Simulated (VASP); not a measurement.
# BIr (Pm-3m) in VASP: notebook, part 2 of 2

VASP 6.6.1. Earlier steps stand in the parts before.

## 5. Relaxation of cell and atoms, LDA+U

File INCAR:

```
  PREC = Accurate
  ENCUT = 500
  EDIFF = 1E-7
  ISMEAR = -1
  SIGMA = 0.05
  LREAL = False
  LASPH = True
  NELM = 200
  ALGO = Normal
  ISIF = 3
  LWAVE = False
  LCHARG = False
  LMAXMIX = 4
  LDAU = True
  LDAUTYPE = 2
  LDAUL = -1 2
  LDAUU = 0 5
  LDAUJ = 0 0
  LDAUPRINT = 1
  GGA = CA
  IBRION = 2
  NSW = 60
  EDIFFG = -0.01
  GGA_COMPAT = False
  NELMIN = 4
```

File KPOINTS:

```
Automatic mesh
0
Gamma
  10 10 10
```

File POSCAR:

```
BIr
1.0
    2.7359300000      0.0000000000      0.0000000000
    0.0000000000      2.7359300000      0.0000000000
    0.0000000000      0.0000000000      2.7359300000
B Ir
1 1
Direct
    0.5000000000      0.5000000000      0.5000000000
    0.0000000000      0.0000000000      0.0000000000
```

Potentials or basis: VASP PAW LDA potentials, release 64 (B, Ir).

Started as:

```sh
$ cat potpaw_LDA.64/B/POTCAR potpaw_LDA.64/Ir/POTCAR > POTCAR
$ mpirun -np 1 vasp_std > vasp.out
```

OUTCAR:

```text
PREC = Accurate
   ENCUT = 500
   EDIFF = 1E-7
   ISMEAR = -1
   LREAL = False
   LASPH = True
   NELM = 200
   ISIF = 3
   GGA = CA
   IBRION = 2
   NSW = 60
   EDIFFG = -0.01
   NELMIN = 4

 ion  position               nearest neighbor table
   1  0.500  0.500  0.500-   2 2.37   2 2.37   2 2.37   2 2.37   2 2.37   2 2.37   2 2.37   2 2.37

   2  0.000  0.000  0.000-   1 2.37   1 2.37   1 2.37   1 2.37   1 2.37   1 2.37   1 2.37   1 2.37

  LATTYP: Found a simple cubic cell.
 ALAT       =     2.7359300000

  Lattice vectors:

 A1 = (   2.7359300000,   0.0000000000,   0.0000000000)
 A2 = (   0.0000000000,   2.7359300000,   0.0000000000)
 A3 = (   0.0000000000,   0.0000000000,   2.7359300000)

Analysis of symmetry for initial positions (statically):
=====================================================================
 Subroutine PRICEL returns:
 Original cell was already a primitive cell.

 Routine SETGRP: Setting up the symmetry group for a
 simple cubic supercell.

 Subroutine GETGRP returns: Found 48 space group operations
 (whereof 48 operations were pure point group operations)
 out of a pool of 48 trial point group operations.

The static configuration has the point symmetry O_h .

Analysis of symmetry for dynamics (positions and initial velocities):
=====================================================================
 Subroutine PRICEL returns:
 Original cell was already a primitive cell.

 Routine SETGRP: Setting up the symmetry group for a
 simple cubic supercell.

 Subroutine GETGRP returns: Found 48 space group operations
 (whereof 48 operations were pure point group operations)
 out of a pool of 48 trial point group operations.

The dynamic configuration has the point symmetry O_h .

 Subroutine INISYM returns: Found 48 space group operations
 (whereof 48 operations are pure point group operations),
 and found     1 'primitive' translations

----------------------------------------------------------------------------------------

                                     Primitive cell

  volume of cell :      20.4793

  direct lattice vectors                    reciprocal lattice vectors
     2.735930000  0.000000000  0.000000000     0.365506427  0.000000000  0.000000000
     0.000000000  2.735930000  0.000000000     0.000000000  0.365506427  0.000000000
     0.000000000  0.000000000  2.735930000     0.000000000  0.000000000  0.365506427

  length of vectors
     2.735930000  2.735930000  2.735930000     0.365506427  0.365506427  0.365506427

  position of ions in fractional coordinates (direct lattice)
     0.500000000  0.500000000  0.500000000
     0.000000000  0.000000000  0.000000000

  ion indices of the primitive-cell ions
   primitive index   ion index
                 1           1
                 2           2

[... 105 lines left out ...]
   LRPA    =     F    only Hartree local field effects (RPA)
 conjugate gradient relaxation of ions
 non-spin polarized calculation
  energy-cutoff  :      500.00
  volume of cell :       20.48
 maximum number of plane-waves:       552
 NGX is ok and might be reduce to    20
   NGX =  9   NGY =  9   NGZ =  9

--------------------------------------- Ionic step        1  -------------------------------------------

 number of electron      11.9999998 magnetization

 Free energy of the ion-electron system (eV)
  ---------------------------------------------------
  ext. energy  EPLUGINS =         0.00000000
  ---------------------------------------------------
  free energy    TOTEN  =       -12.97024828 eV

  energy without entropy =      -12.96926069  energy(sigma->0) =      -12.96975448

------------------------ aborting loop because EDIFF is reached ----------------------------------------

  FORCE on cell =-STRESS in cart. coord.  units (eV):
  Direction    XX          YY          ZZ          XY          YZ          ZX
  --------------------------------------------------------------------------------------
  -------------------------------------------------------------------------------------
  Total       -3.8888099     -3.8888099     -3.8888099      0.0000000     -0.0000000      0.0000000
  in kB     -304.2372258   -304.2372258   -304.2372258      0.0000000     -0.0000000      0.0000000
  external PRESSURE =    -304.2372258 kB  Pullay stress =       0.0000000 kB
[... 197 lines left out ...]
  FREE ENERGIE OF THE ION-ELECTRON SYSTEM (eV)
  ---------------------------------------------------
  free  energy   TOTEN  =       -13.1645099313 eV

  energy  without entropy=      -13.1620907202  energy(sigma->0) =      -13.16330033

atom =   2  type =  2  l = 2

 onsite density matrix

spin component  1

  0.8740  0.0000 -0.0000 -0.0000 -0.0000
  0.0000  0.8740  0.0000  0.0000 -0.0000
 -0.0000  0.0000  0.7362 -0.0000  0.0000
 -0.0000  0.0000 -0.0000  0.8740  0.0000
 -0.0000 -0.0000  0.0000  0.0000  0.7362

spin component  2

  0.8740  0.0000 -0.0000 -0.0000 -0.0000
  0.0000  0.8740  0.0000  0.0000 -0.0000
 -0.0000  0.0000  0.7362 -0.0000  0.0000
 -0.0000  0.0000 -0.0000  0.8740  0.0000
 -0.0000 -0.0000  0.0000  0.0000  0.7362

 occupancies and eigenvectors

  o =  0.7362  v =  0.0000  0.0000  0.6078  0.0000 -0.7941  0.0000  0.0000  0.0000  0.0000  0.0000      0.0000  0.0000  0.0000  0.0000  0.0000  0.0000  0.0000  0.0000  0.0000  0.0000
  o =  0.7362  v =  0.0000  0.0000  0.0000  0.0000  0.0000  0.0000  0.0000  0.6078  0.0000 -0.7941      0.0000  0.0000  0.0000  0.0000  0.0000  0.0000  0.0000  0.0000  0.0000  0.0000
  o =  0.7362  v =  0.0000 -0.0000 -0.7941  0.0000 -0.6078  0.0000  0.0000  0.0000  0.0000  0.0000      0.0000  0.0000  0.0000  0.0000  0.0000  0.0000  0.0000  0.0000  0.0000  0.0000
  o =  0.7362  v =  0.0000  0.0000  0.0000  0.0000  0.0000  0.0000 -0.0000 -0.7941  0.0000 -0.6078      0.0000  0.0000  0.0000  0.0000  0.0000  0.0000  0.0000  0.0000  0.0000  0.0000
  o =  0.8740  v =  0.0000  0.8385 -0.0000  0.5450 -0.0000  0.0000  0.0000  0.0000  0.0000  0.0000      0.0000  0.0000  0.0000  0.0000  0.0000  0.0000  0.0000  0.0000  0.0000  0.0000
  o =  0.8740  v =  0.0000  0.0000  0.0000  0.0000  0.0000  0.0000  0.8385 -0.0000  0.5450 -0.0000      0.0000  0.0000  0.0000  0.0000  0.0000  0.0000  0.0000  0.0000  0.0000  0.0000
  o =  0.8740  v =  0.0000  0.0000  0.0000  0.0000  0.0000  0.0000 -0.5450  0.0000  0.8385  0.0000      0.0000  0.0000  0.0000  0.0000  0.0000  0.0000  0.0000  0.0000  0.0000  0.0000
  o =  0.8740  v =  0.0000 -0.5450  0.0000  0.8385  0.0000  0.0000  0.0000  0.0000  0.0000  0.0000      0.0000  0.0000  0.0000  0.0000  0.0000  0.0000  0.0000  0.0000  0.0000  0.0000
  o =  0.8740  v =  0.0000  0.0000  0.0000  0.0000  0.0000  1.0000  0.0000  0.0000  0.0000  0.0000      0.0000  0.0000  0.0000  0.0000  0.0000  0.0000  0.0000  0.0000  0.0000  0.0000
  o =  0.8740  v =  1.0000  0.0000  0.0000  0.0000  0.0000  0.0000  0.0000  0.0000  0.0000  0.0000      0.0000  0.0000  0.0000  0.0000  0.0000  0.0000  0.0000  0.0000  0.0000  0.0000

--------------------------------------- Ionic step        7  -------------------------------------------

 number of electron      12.0000003 magnetization

 Free energy of the ion-electron system (eV)
  ---------------------------------------------------
  ext. energy  EPLUGINS =         0.00000000
  ---------------------------------------------------
  free energy    TOTEN  =       -13.16452870 eV

  energy without entropy =      -13.16209038  energy(sigma->0) =      -13.16330954

 E-fermi :  11.6639     XC(G=0): -14.1883

 val. band max:       11.5847828041   @ k =   0.4000   0.4000   0.3000
 cond. band min:      11.6906231568   @ k =   0.3000   0.0000   0.0000
 fundamental gap:      0.1058403527
 Fermi energy:        11.6638966670

 k-point     1 :       0.0000    0.0000    0.0000
  band No.  band energies     occupation
      1      -3.2282      2.00000
      2       3.3574      2.00000
      3       3.3574      2.00000
      4       9.3337      2.00000
      5       9.3337      2.00000
      6       9.3337      2.00000
      7      13.2500      0.00000
      8      13.2500      0.00000
      9      13.2500      0.00000
     10      23.6604      0.00000
[... 287 lines left out ...]
 k-point    24 :       0.3000    0.1000    0.1000
  band No.  band energies     occupation
      1      -0.8333      2.00000
      2       3.8259      2.00000
      3       4.2196      2.00000
      4       6.0460      2.00000
      5       6.6133      2.00000
      6       8.7838      2.00000
      7      12.3004      0.00001
      8      16.4553      0.00000
      9      16.8540      0.00000
     10      23.5907      0.00000

 [... further k-points ...]
[... 5 lines left out ...]
  --------------------------------------------------------------------------------------
  -------------------------------------------------------------------------------------
  Total        0.0006619      0.0006619      0.0006619      0.0000000      0.0000000      0.0000000
  in kB        0.0570220      0.0570220      0.0570220      0.0000000      0.0000000      0.0000000
  external PRESSURE =       0.0570220 kB  Pullay stress =       0.0000000 kB
[... 17 lines left out ...]
  FREE ENERGIE OF THE ION-ELECTRON SYSTEM (eV)
  ---------------------------------------------------
  free  energy   TOTEN  =       -13.1645286994 eV

  energy  without entropy=      -13.1620903810  energy(sigma->0) =      -13.16330954

 reached required accuracy - stopping structural energy minimisation
```

Wall time 70 s (1 thread of Intel Xeon 8259CL, shared host); peak memory 0.14 GiB.

What came out:

```yaml
Free_energy: -13.1645 eV
Relaxed_volume: 9.30 Å³/atom
Relaxed_cell: a = 2.649 Å, b = 2.649 Å, c = 2.649 Å, α = 90.00°, β = 90.00°, γ = 90.00°
Space_group_after_relaxing_to_0.1_Å: Pm-3m (No. 221)
Energy_gained_by_relaxing: 97.1 meV/atom
Ionic_steps: 7
Pressure_after_relaxing: 0.0 GPa
Band_gap_on_the_k_mesh: zero (bands 6 and 7 overlap by 0.85 eV)
```

The path:
```csv
step,energy change (eV),largest force (eV/Å),pressure (GPa),volume (Å³)
1,0.0000,0.0000,-30.42,20.48
2,0.8296,0.0000,115.43,15.24
3,-0.1932,0.0000,-2.60,18.73
4,-0.1942,0.0000,-0.56,18.63
5,-0.1943,0.0000,0.19,18.59
6,-0.1943,0.0000,-0.37,18.62
7,-0.1943,0.0000,0.01,18.60
```

Final structure:
```
B Ir
1.0
     2.64949    0.00000    0.00000
     0.00000    2.64949    0.00000
     0.00000    0.00000    2.64949
B Ir
1 1
Direct
  0.50000 0.50000 0.50000
  0.00000 0.00000 0.00000
```

Levels at points of the mesh, in eV from the Fermi level:
```tsv
k point	band 3	band 4	band 5	band 6	band 7	band 8	band 9	band 10
(0.00, 0.00, 0.00)	-8.31	-2.33	-2.33	-2.33	1.59	1.59	1.59	12.00
(0.50, 0.00, 0.00)	-7.41	-6.20	-6.20	-1.97	1.09	7.26	7.26	10.07
(0.50, 0.50, 0.00)	-4.71	-4.71	-4.60	-4.60	0.59	3.69	4.26	6.74
(0.50, 0.50, 0.50)	-10.69	-2.77	0.77	0.77	6.19	6.19	6.19	6.78
```

Eigenvalues of the final occupation matrices:
```tsv
site	spin	trace	eigenvalues
site 2 d	1	4.09	0.74 0.74 0.87 0.87 0.87
site 2 d	2	4.09	0.74 0.74 0.87 0.87 0.87
```

Caveat: spin-orbit coupling is left out, which moves the levels of the heavy elements; U without spin polarisation on a metal has little footing; the U is typed as a test and isn't derived for this compound.

## 6. Relaxation of cell and atoms, PBEsol, target pressure 30 GPa, at which the enthalpy is minimised

File INCAR:

```
SYSTEM = BIr
PREC = Accurate
ENCUT = 500
EDIFF = 1E-7
ISMEAR = -1
SIGMA = 0.05
LREAL = .False.
LASPH = .True.
NELM = 120
ALGO = Normal
ISIF = 3
LWAVE = .False.
LCHARG = .False.
GGA = PS
IBRION = 2
NSW = 60
EDIFFG = -0.01
PSTRESS = 300.0
GGA_COMPAT = .False.
NELMIN = 4
```

File KPOINTS:

```
regular mesh
0
Gamma
  10 10 10
  0 0 0
```

POSCAR is that of step 5.

Potentials or basis: VASP PAW PBE potentials, release 64 (B, Ir).

Started as:

```sh
$ cat potpaw_PBE.64/B/POTCAR potpaw_PBE.64/Ir/POTCAR > POTCAR
$ mpirun -np 1 vasp_std > vasp.out
```

Run time: 58 s. Hardware: 1 thread of Intel Xeon 8481C, shared host; peak memory 0.14 GiB.

The run converged. Its results:

```yaml
Free_energy: -16.5587 eV
Relaxed_volume: 9.37 Å³/atom
Relaxed_cell: a = 2.656 Å, b = 2.656 Å, c = 2.656 Å, α = 90.00°, β = 90.00°, γ = 90.00°
Space_group_after_relaxing_to_0.1_Å: Pm-3m (No. 221)
Energy_change_on_relaxing_the_run_minimises_the_enthalpy: +53.8 meV/atom
Ionic_steps: 5
Pressure_after_relaxing: 30.0 GPa
Band_gap_on_the_k_mesh: zero (bands 6 and 7 overlap by 1.07 eV)
```

The path:
```
step  energy change (eV)  largest force (eV/Å)  pressure (GPa)  volume (Å³)
   1              0.0000                0.0000           -7.19        20.48
   2              3.7173                0.0000          278.54        14.21
   3              0.0745                0.0000           24.93        18.93
   4              0.0973                0.0000           28.49        18.79
   5              0.1076                0.0000           30.01        18.73
```

Final structure:
```cif
data_structure
_symmetry_space_group_name_H-M 'P 1'
_symmetry_Int_Tables_number 1
_cell_length_a 2.6558
_cell_length_b 2.6558
_cell_length_c 2.6558
_cell_angle_alpha 90.000
_cell_angle_beta 90.000
_cell_angle_gamma 90.000
_cell_volume 18.73
loop_
_atom_site_label
_atom_site_type_symbol
_atom_site_fract_x
_atom_site_fract_y
_atom_site_fract_z
_atom_site_occupancy
B1 B 0.50000 0.50000 0.50000 1
Ir1 Ir 0.00000 0.00000 0.00000 1
```

Levels at points of the mesh, in eV from the Fermi level:
```tsv
k point	band 3	band 4	band 5	band 6	band 7	band 8	band 9	band 10
(0.00, 0.00, 0.00)	-7.86	-1.31	-1.31	-1.31	1.41	1.41	1.41	11.46
(0.50, 0.00, 0.00)	-6.94	-5.25	-5.25	-0.94	1.25	7.69	7.69	9.46
(0.50, 0.50, 0.00)	-5.10	-5.10	-3.56	-3.56	0.88	3.66	4.68	6.32
(0.50, 0.50, 0.50)	-9.82	-3.04	1.06	1.06	5.40	5.40	5.40	7.44
```

Caveat: the cell is relaxed towards a set pressure, so the run minimises the enthalpy, not the energy; the PAW data sets were made with another functional, which shifts forces and pressure a little; spin-orbit coupling is left out, which moves the levels of the heavy elements.

## 7. Overview

```tsv
task	level	potentials or basis	U	cell	cutoff (eV)	gap on the mesh (eV)	pressure (GPa)	relaxed volume (Å³/atom)
single point	PBEsol	VASP PAW PBE potentials, release 64 (B, Ir_sv_GW)	-	a = 2.736 Å, 2 atoms	560	none	-9.5	-
single point	PBEsol	VASP PAW PBE potentials, release 64 (B, Ir_sv_GW)	-	a = 2.714 Å, 2 atoms	560	none	-1.1	-
relaxation of cell and atoms	LDA+U	VASP PAW LDA potentials, release 64 (B, Ir)	Ir d U = 4.0 eV	relaxed from a = 2.736 Å, 2 atoms	500	none	0.0	9.48
relaxation of cell and atoms	LDA+U	VASP PAW LDA potentials, release 64 (B, Ir)	Ir d U = 5.0 eV	relaxed from a = 2.736 Å, 2 atoms	500	none	0.0	9.30
relaxation of cell and atoms	PBEsol	VASP PAW PBE potentials, release 64 (B, Ir)	-	relaxed to 30 GPa from a = 2.736 Å, 2 atoms	500	none	30.0	-
```

Alike in all rows: no spin polarisation; k mesh 10 × 10 × 10; smearing fermi-dirac 0.05 eV.

Caveats: spin-orbit coupling is left out, which moves the levels of the heavy elements; the PAW data sets were made with another functional, which shifts forces and pressure a little (at least some runs); U without spin polarisation on a metal has little footing (at least some runs); the U is typed as a test and isn't derived for this compound (at least some runs); the cell stands under tension (at least some runs); the cell is relaxed towards a set pressure, so the run minimises the enthalpy, not the energy (at least some runs).

Absolute energies hang on the potentials; compare differences alone.

The gap in the log of VASP goes by the Fermi energy; the results here count the filled bands.